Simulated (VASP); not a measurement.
Consider the following.

```xyz
16
Lattice="6.4206 0.0000 0.0000 3.2103 5.5604 0.0000 0.0000 0.0000 21.4108" Properties=species:S:1:pos:R:3 pbc="T T T"
Mg     6.4206     1.8535     6.7222
Mg     3.2103     1.8535     6.7222
Mg     8.0257     4.6337     6.7222
Mg     4.8154     4.6337     6.7222
Mg     0.0000     0.0000     9.3726
Mg     3.2103     0.0000     9.3726
Mg     1.6051     2.7802     9.3726
Mg     4.8154     2.7802     9.3726
Mg     6.4206     1.8535    12.0381
Mg     3.2103     1.8535    12.0381
Mg     8.0257     4.6337    12.0381
Mg     4.8154     4.6337    12.0381
Mg     0.0000     0.0000    14.6886
Mg     3.2103     0.0000    14.6886
Mg     1.6051     2.7802    14.6886
Mg     4.8154     2.7802    14.6886
```

These are PBE GGA, VASP's PBE PAW potentials (set 64) (plane waves; VASP) values and carry that method's errors. Numerical set-up: PREC = Normal, 400 eV cut-off, 5×5×1 Γ-centred mesh, first-order Methfessel-Paxton smearing of 0.10 eV, potentials Mg.

Q: Predict the energy per atom (σ→0), band gap (on the k-mesh) with the smallest direct gap where there is one.

A: 
The band gap (on the k-mesh) is none (metal, semimetal or under 0.01 eV) and the energy per atom (σ→0) comes out as -1.357 eV/atom.

Only differences to runs with the same potentials and settings are physical.

The cell is a thin slab with vacuum, built from Mg (hcp): (001) face.
